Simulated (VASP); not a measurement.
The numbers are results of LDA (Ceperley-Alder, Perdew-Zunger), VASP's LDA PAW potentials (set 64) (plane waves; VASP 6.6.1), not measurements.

VASP ran on this input.

### POSCAR
```
HgTe
1
    4.6562998404     0.0000000000     0.0000000000
    0.0000000000     4.5649998436     0.0000000000
    0.0000000000     0.0000000000     6.3800218873
Hg Te
2 2
Direct
  0.0000000000   0.0000000000   0.0000000000
  0.5000000000   0.5000000000   0.5000000000
  0.5000000000   0.0000000000   0.2500000000
  0.0000000000   0.5000000000   0.7500000000
```

### INCAR
```
SYSTEM = HgTe
PREC = Accurate
ENCUT = 500
EDIFF = 1E-6
NELM = 100
ALGO = Normal
LREAL = .FALSE.
LASPH = .TRUE.
ISMEAR = 1
SIGMA = 0.1
LMAXMIX = 6
LWAVE = .FALSE.
LCHARG = .FALSE.
IBRION = 2
ISIF = 3
NSW = 30
EDIFFG = -0.01
LATTICE_CONSTRAINTS = .FALSE. .FALSE. .TRUE.
```

File KPOINTS:
```
Automatic mesh
0
Gamma
7 7 5
0 0 0
```

POTCAR, in this order: Hg Te (LDA.64 set). Program: vasp_std.

Output

File OUTCAR:
```
 ion  position               nearest neighbor table
   1  0.000  0.000  0.000-   4 2.78   4 2.78   3 2.82   3 2.82
   2  0.500  0.500  0.500-   3 2.78   3 2.78   4 2.82   4 2.82
   3  0.500  0.000  0.250-   2 2.78   2 2.78   1 2.82   1 2.82
   4  0.000  0.500  0.750-   1 2.78   1 2.78   2 2.82   2 2.82
  LATTYP: Found a simple orthorhombic cell.
 ALAT       =     4.5649998436
 B/A-ratio  =     1.0200000000
 C/A-ratio  =     1.3975952039
 Subroutine PRICEL returns following result:
  LATTYP: Found a body centered orthorhombic cell.
 ALAT       =     4.5649998436
 B/A-ratio  =     1.0200000000
 C/A-ratio  =     1.3975952039
 Subroutine GETGRP returns: Found  4 space group operations
The static configuration has the point symmetry C_2v.
The dynamic configuration has the point symmetry C_2v.
 Subroutine INISYM returns: Found  4 space group operations
 Subroutine IBZKPT returns following result:
 Found     48 irreducible k-points:

 Following reciprocal coordinates:
            Coordinates               Weight
  0.000000  0.000000  0.000000      1.000000
  0.142857  0.000000  0.000000      2.000000
...
```

**OSZICAR**
```
       N       E                     dE             d eps       ncg     rms          rms(c)
DAV:   1     0.235647764647E+03    0.23565E+03   -0.15652E+04  2112   0.137E+03
DAV:   2     0.229290007928E+01   -0.23335E+03   -0.22740E+03  2340   0.316E+02
DAV:   3    -0.103413885262E+02   -0.12634E+02   -0.12556E+02  2496   0.732E+01
DAV:   4    -0.105179691650E+02   -0.17658E+00   -0.17650E+00  2692   0.808E+00
DAV:   5    -0.105197070259E+02   -0.17379E-02   -0.17378E-02  2558   0.828E-01    0.111E+01
DAV:   6    -0.100909060473E+02    0.42880E+00   -0.11524E+00  2316   0.126E+01    0.844E+00
DAV:   7    -0.100716741995E+02    0.19232E-01   -0.37983E-01  2220   0.373E+00    0.276E+00
DAV:   8    -0.100638434887E+02    0.78307E-02   -0.52252E-02  2268   0.246E+00    0.894E-01
DAV:   9    -0.100637231984E+02    0.12029E-03   -0.43897E-03  2424   0.691E-01    0.283E-01
DAV:  10    -0.100635803403E+02    0.14286E-03   -0.53265E-04  2414   0.229E-01    0.508E-02
DAV:  11    -0.100635828492E+02   -0.25090E-05   -0.23302E-04  2226   0.134E-01    0.523E-02
DAV:  12    -0.100635798082E+02    0.30411E-05   -0.14270E-05  2368   0.344E-02    0.449E-02
DAV:  13    -0.100635767371E+02    0.30710E-05   -0.11909E-05  2280   0.256E-02    0.195E-02
DAV:  14    -0.100635767752E+02   -0.38095E-07   -0.19183E-06  1248   0.114E-02
   1 F= -.10063577E+02 E0= -.10063572E+02  d E =-.100636E+02
       N       E                     dE             d eps       ncg     rms          rms(c)
DAV:   1    -0.100701713465E+02   -0.65946E-02   -0.56700E-01  2148   0.512E+00    0.520E-01
DAV:   2    -0.100664922571E+02    0.36791E-02   -0.13687E-02  2478   0.125E+00    0.172E-01
DAV:   3    -0.100659797277E+02    0.51253E-03   -0.13895E-03  2220   0.292E-01    0.157E-01
DAV:   4    -0.100658526925E+02    0.12704E-03   -0.21575E-04  2322   0.115E-01    0.245E-02
DAV:   5    -0.100658370375E+02    0.15655E-04   -0.66909E-05  2370   0.859E-02    0.231E-02
DAV:   6    -0.100658372347E+02   -0.19719E-06   -0.48040E-06  2266   0.184E-02
   2 F= -.10065837E+02 E0= -.10065836E+02  d E =-.226046E-02
       N       E                     dE             d eps       ncg     rms          rms(c)
DAV:   1    -0.100773684972E+02   -0.11531E-01   -0.13136E+00  2136   0.778E+00    0.786E-01
DAV:   2    -0.100687165990E+02    0.86519E-02   -0.32040E-02  2478   0.191E+00    0.267E-01
DAV:   3    -0.100675212103E+02    0.11954E-02   -0.32696E-03  2220   0.447E-01    0.243E-01
DAV:   4    -0.100672241180E+02    0.29709E-03   -0.50242E-04  2352   0.177E-01    0.387E-02
DAV:   5    -0.100671858771E+02    0.38241E-04   -0.15951E-04  2340   0.133E-01    0.354E-02
DAV:   6    -0.100671863647E+02   -0.48754E-06   -0.11538E-05  2352   0.284E-02    0.274E-02
DAV:   7    -0.100671860253E+02    0.33940E-06   -0.17737E-06  1392   0.104E-02
   3 F= -.10067186E+02 E0= -.10067188E+02  d E =-.360925E-02
       N       E                     dE             d eps       ncg     rms          rms(c)
DAV:   1    -0.100671985005E+02   -0.12136E-04   -0.14494E-03  2136   0.259E-01    0.266E-02
DAV:   2    -0.100671893456E+02    0.91549E-05   -0.35032E-05  2490   0.643E-02    0.950E-03
DAV:   3    -0.100671880639E+02    0.12817E-05   -0.32129E-06  1410   0.147E-02    0.870E-03
DAV:   4    -0.100671877398E+02    0.32411E-06   -0.79375E-07  1098   0.766E-03
   4 F= -.10067188E+02 E0= -.10067190E+02  d E =-.361096E-02
       N       E                     dE             d eps       ncg     rms          rms(c)
DAV:   1    -0.100671412667E+02    0.46797E-04   -0.82767E-03  2148   0.620E-01    0.628E-02
DAV:   2    -0.100670868957E+02    0.54371E-04   -0.19968E-04  2466   0.153E-01    0.218E-02
DAV:   3    -0.100670793723E+02    0.75234E-05   -0.20143E-05  2232   0.352E-02    0.198E-02
DAV:   4    -0.100670774138E+02    0.19585E-05   -0.31678E-06  1842   0.140E-02    0.303E-03
DAV:   5    -0.100670771705E+02    0.24326E-06   -0.10483E-06  1098   0.111E-02
   5 F= -.10067077E+02 E0= -.10067079E+02  d E =-.350040E-02
       N       E                     dE             d eps       ncg     rms          rms(c)
DAV:   1    -0.100672088478E+02   -0.13143E-03   -0.28906E-03  2148   0.366E-01    0.375E-02
DAV:   2    -0.100671899310E+02    0.18917E-04   -0.69549E-05  2472   0.899E-02    0.126E-02
DAV:   3    -0.100671872521E+02    0.26790E-05   -0.70276E-06  2142   0.208E-02    0.116E-02
DAV:   4    -0.100671865610E+02    0.69103E-06   -0.10324E-06  1140   0.822E-03
   6 F= -.10067187E+02 E0= -.10067189E+02  d E =-.360979E-02
       N       E                     dE             d eps       ncg     rms          rms(c)
DAV:   1    -0.100676354706E+02   -0.44822E-03   -0.37803E-02  2154   0.140E+00    0.161E-01
DAV:   2    -0.100672681697E+02    0.36730E-03   -0.12261E-03  2424   0.391E-01    0.552E-02
DAV:   3    -0.100672186112E+02    0.49558E-04   -0.13017E-04  2190   0.890E-02    0.509E-02
DAV:   4    -0.100672058723E+02    0.12739E-04   -0.21097E-05  2316   0.362E-02    0.748E-03
DAV:   5    -0.100672042482E+02    0.16241E-05   -0.69507E-06  2202   0.279E-02    0.736E-03
DAV:   6    -0.100672042694E+02   -0.21138E-07   -0.46335E-07  1104   0.626E-03
   7 F= -.10067204E+02 E0= -.10067203E+02  d E =-.177084E-04
```

OUTCAR:
```
------------------------ aborting loop because EDIFF is reached ----------------------------------------
  FORCE on cell =-STRESS in cart. coord.  units (eV):
  Direction    XX          YY          ZZ          XY          YZ          ZX
  --------------------------------------------------------------------------------------
  Total       -0.7172647      0.0823540      0.0362276      0.0000000      0.0000000      0.0000000
  in kB       -8.5349297      0.9799533      0.4310827      0.0000000      0.0000000      0.0000000
  external PRESSURE =      -2.3746312 kB  Pullay stress =       0.0000000 kB
  volume of cell :      134.64
      direct lattice vectors                 reciprocal lattice vectors
     4.656299840  0.000000000  0.000000000     0.214762802  0.000000000  0.000000000
     0.000000000  4.564999844  0.000000000     0.000000000  0.219058058  0.000000000
     0.000000000  0.000000000  6.334442022     0.000000000  0.000000000  0.157867101
 POSITION                                       TOTAL-FORCE (eV/Angst)
 -----------------------------------------------------------------------------------
      0.00000      0.00000      0.01267        -0.000000     -0.000000      0.009018
      2.32815      2.28250      3.17989         0.000000      0.000000      0.009018
      2.32815      0.00000      1.57094        -0.000000     -0.000000     -0.009018
      4.65630      2.28250      4.73816        -0.000000     -0.000000     -0.009018
 -----------------------------------------------------------------------------------
    total drift:                                0.000000      0.000000     -0.000711
  FREE ENERGIE OF THE ION-ELECTRON SYSTEM (eV)
  ---------------------------------------------------
  free  energy   TOTEN  =       -10.0672042694 eV

  energy  without entropy=      -10.0671990762  energy(sigma->0) =      -10.06720254

 reached required accuracy - stopping structural energy minimisation
```
(Selected blocks of OUTCAR.)

### CONTCAR
```
HgTe
   1.00000000000000
     4.6562998404000000    0.0000000000000000    0.0000000000000000
     0.0000000000000000    4.5649998435999999    0.0000000000000000
     0.0000000000000000    0.0000000000000000    6.3344420221573801
  Hg              Te
     2     2
Direct
     0.0000000000000000    0.0000000000000000    0.0020006850552252
     0.5000000000000000    0.5000000000000000    0.5020006850552253
     0.5000000000000000    0.0000000000000000    0.2479993149447748
     1.0000000000000000    0.5000000000000000    0.7479993149447747
```

### OUTCAR
```
 val. band max:        2.9407850904   @ k =   0.0000   0.0000   0.0000

 cond. band min:       2.9926756784   @ k =   0.0000   0.0000   0.0000


 Fermi energy:         2.9596323326

 k-point     1 :       0.0000    0.0000    0.0000
  band No.  band energies     occupation
      1      -9.1261      2.00000
      2      -8.3360      2.00000
      3      -4.4625      2.00000
      4      -4.4522      2.00000
      5      -4.4517      2.00000
      6      -4.2895      2.00000
      7      -4.1168      2.00000
      8      -4.1057      2.00000
      9      -3.9313      2.00000
     10      -3.9102      2.00000
     11      -3.8605      2.00000
     12      -3.4402      2.00000
     13      -2.4666      2.00000
     14       0.4653      2.00000
     15       0.6358      2.00000
     16       2.0633      2.00000
     17       2.8573      2.05472
     18       2.9408      1.31280
     19       2.9927      0.47314
     20       4.5757     -0.00000
     21       5.2054      0.00000
     22       7.0091      0.00000

 k-point     2 :       0.1429    0.0000    0.0000
  band No.  band energies     occupation
      1      -9.0598      2.00000
      2      -8.3410      2.00000
      3      -4.4444      2.00000
      4      -4.4371      2.00000
      5      -4.4237      2.00000
      6      -4.2666      2.00000
      7      -4.1369      2.00000
      8      -4.0996      2.00000
      9      -3.9362      2.00000
     10      -3.9101      2.00000
     11      -3.8736      2.00000
     12      -3.3917      2.00000
     13      -2.5094      2.00000
     14       0.1730      2.00000
     15       0.7665      2.00000
     16       1.0833      2.00000
     17       2.6250      2.00002
     18       2.8575      2.05439
     19       3.6114     -0.00000
     20       4.9151     -0.00000
     21       5.6420      0.00000
     22       6.8809      0.00000

 k-point     3 :       0.2857    0.0000    0.0000
  band No.  band energies     occupation
      1      -8.8840      2.00000
...
```

Unless said otherwise, spin-orbit coupling is left out, though it shifts the bands of the heavy elements here.

The compound is HgTe in the zinc blende structure. This cell is a film held at an in-plane strain of +2 % and +0 %. Symmetry was kept, so distortions that lower it aren't found.
